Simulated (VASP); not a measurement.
Input:

```
MnSb
1.0
    2.01160    -3.48419     0.00000
    2.01160     3.48419     0.00000
    0.00000     0.00000     5.50692
Mn Sb
2 2
Direct
  0.00000   0.00000   0.50000
  0.00000   0.00000   0.00000
  0.33333   0.66667   0.25000
  0.66667   0.33333   0.75000
```
Starting moments (μB, in the order of the record's atoms Mn Mn Sb Sb): 2.9 2.9 -0.1 -0.1.

These are optB86b-vdW, VASP's PBE PAW potentials (set 64) (plane waves; VASP) values and carry that method's errors. Numerical set-up: 520 eV cut-off, Gaussian smearing of 0.050 eV, potentials Mn_pv Sb.

Problem. Give the spin-up energies of bands 11 to 24 at the high-symmetry points, in eV from the Fermi level.

Solution. 
```
band      Γ      M      K      A      L      H
----  -----  -----  -----  -----  -----  -----
11    -4.08  -3.79  -4.55  -3.36  -3.35  -4.63
12    -3.22  -3.32  -3.41  -3.36  -3.35  -4.63
13    -2.83  -3.20  -3.41  -3.09  -3.00  -3.05
14    -2.83  -3.11  -2.69  -3.09  -3.00  -3.05
15    -2.44  -2.49  -2.22  -2.35  -2.21  -2.34
16    -2.44  -2.38  -2.22  -2.35  -2.21  -2.34
17    -1.48  -2.26  -2.09  -2.35  -2.10  -2.08
18    -1.48  -2.10  -1.59  -2.35  -2.10  -2.08
19     0.11  -1.66  -1.59  -0.17  -1.96  -1.45
20     0.59  -1.56  -1.56  -0.17  -1.96  -1.45
21     0.59  -1.49  -0.55   2.12   0.35  -1.40
22     2.73  -0.30  -0.55   2.12   0.35  -1.40
23     2.73   1.28   0.62   2.12   1.69   3.65
24     3.06   3.72   0.62   2.12   1.69   3.65
```

Problem. Give the spin-down energies of bands 11 to 24 at the high-symmetry points, in eV from the Fermi level.

Solution. 
| band | Γ | M | K | A | L | H |
|---|---|---|---|---|---|---|
| 11 | -2.88 | -3.01 | -3.79 | -1.95 | -2.32 | -4.30 |
| 12 | -1.32 | -2.68 | -2.60 | -1.95 | -2.32 | -4.30 |
| 13 | -0.43 | -2.39 | -2.60 | -1.95 | -1.75 | -1.47 |
| 14 | -0.43 | -2.37 | -1.96 | -1.95 | -1.75 | -1.47 |
| 15 | 0.01 | -1.48 | -0.58 | 0.19 | 0.06 | 0.17 |
| 16 | 0.01 | 0.16 | 0.33 | 0.19 | 0.06 | 0.17 |
| 17 | 0.72 | 0.35 | 0.33 | 0.19 | 0.55 | 0.36 |
| 18 | 0.72 | 0.52 | 0.53 | 0.19 | 0.55 | 0.36 |
| 19 | 1.28 | 0.73 | 1.16 | 0.89 | 0.58 | 0.94 |
| 20 | 1.28 | 1.16 | 1.16 | 0.89 | 0.58 | 0.94 |
| 21 | 2.63 | 1.34 | 1.40 | 3.23 | 1.89 | 1.19 |
| 22 | 2.96 | 1.85 | 1.40 | 3.23 | 1.89 | 1.19 |
| 23 | 3.25 | 3.22 | 2.32 | 3.23 | 3.07 | 4.52 |
| 24 | 4.12 | 4.75 | 2.32 | 3.23 | 3.07 | 4.52 |

It has no gap at this level: it comes out as a metal or semimetal.

The compound is MnSb in the NiAs type structure. It was relaxed first, which changed the volume by -10 %.
